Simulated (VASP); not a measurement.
All values below come from LDA (Ceperley-Alder, Perdew-Zunger), VASP's LDA PAW potentials (set 64) (plane waves; VASP).

Gaps are without spin-orbit coupling.

Problem. Order these relaxed crystals by band gap, smallest first: CaO, Fm-3m (225); BaCd2P2, P-3m1 (164); AgI, F-43m (216); TlBiF4, P4/mmm (123).

Solution. BaCd2P2, P-3m1 (164) (0.67 eV), AgI, F-43m (216) (1.09 eV), TlBiF4, P4/mmm (123) (3.21 eV), CaO, Fm-3m (225) (3.42 eV)
